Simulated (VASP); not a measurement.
Set up this calculation in VASP 6.6.1, as the native input.

| Quantity | Value |
| --- | --- |
| Task | relaxation of cell and atoms |
| Functional | PBE |
| Potentials or basis | VASP PAW PBE potentials, release 64 (Ga_d, Sn_d, Se) |
| Cutoff | 520 eV |
| k mesh | 5 × 5 × 3 |
| Occupations | gaussian, width 0.15 eV |
| Spin | no spin polarisation |
| Further INCAR settings | PREC = Normal; ALGO = Fast; EDIFF = 0.0001; IBRION = 2; EDIFFG = -0.08; NSW = 24; ISIF = 3 |

The structure of Ga2SnSe lies in POSCAR:

```
Ga2SnSe
1.0
    3.5229566400     -1.8815591500      0.0000000000
    3.5229566400      1.8815591500      0.0000000000
   -0.4684039000      0.0000000000      6.7334367300
Ga Sn Se
2 1 1
Direct
    0.6483910100      0.6483910100      0.1965349900
    0.3406860200      0.3406860200      0.7781960100
    0.0035120200      0.0035120200      0.9716110000
    0.3390139900      0.3390139900      0.4044590000
```

The cell was built by a generator and needn't be a form met in nature.

These files were run (other wordings do the same):

INCAR

```
SYSTEM = Ga2SnSe
PREC = Normal ; ENCUT = 520
EDIFF = 1E-4 ; ISMEAR = 0
SIGMA = 0.15 ; LREAL = .FALSE.
LASPH = .TRUE. ; NELM = 60
ALGO = Fast ; ISIF = 3
LWAVE = .FALSE. ; LCHARG = .FALSE.
GGA = PE ; IBRION = 2
NSW = 24 ; EDIFFG = -0.08
```

KPOINTS

```
Automatic mesh
0
G
  5 5 3
  0 0 0
```

Potentials or basis: VASP PAW PBE potentials, release 64 (Ga_d, Sn_d, Se).

The run is started by

```sh
$ cat potpaw_PBE.64/Ga_d/POTCAR potpaw_PBE.64/Sn_d/POTCAR potpaw_PBE.64/Se/POTCAR > POTCAR
$ mpirun -np 1 vasp_std > vasp.out
```

Results of the run:

```yaml
Relaxed_volume: 25.17 Å³/atom
Relaxed_cell: a = 3.973 Å, b = 3.973 Å, c = 7.493 Å, α = 89.81°, β = 89.81°, γ = 58.32°
Space_group_after_relaxing_to_0.05_Å: Cm (No. 8)
Energy_gained_by_relaxing: 240.3 meV/atom
Ionic_steps: 17
Pressure_after_relaxing: 0.2 GPa
Largest_force_after_relaxing: 0.045 eV/Å
Band_gap_on_the_k_mesh: none (metal or under the smearing width)
```

Caveat: the k mesh is coarse (spacing up to 0.38 Å⁻¹), so the values aren't converged; the relaxation stopped at a loose force limit of 0.08 eV/Å, so its end isn't a converged minimum.

It took 4.8 min on 1 thread of Intel(R) Xeon(R) Platinum 8259CL CPU @ 2.50GHz (Skylake/Cascade Lake) (shared host), peak memory 0.21 GiB.
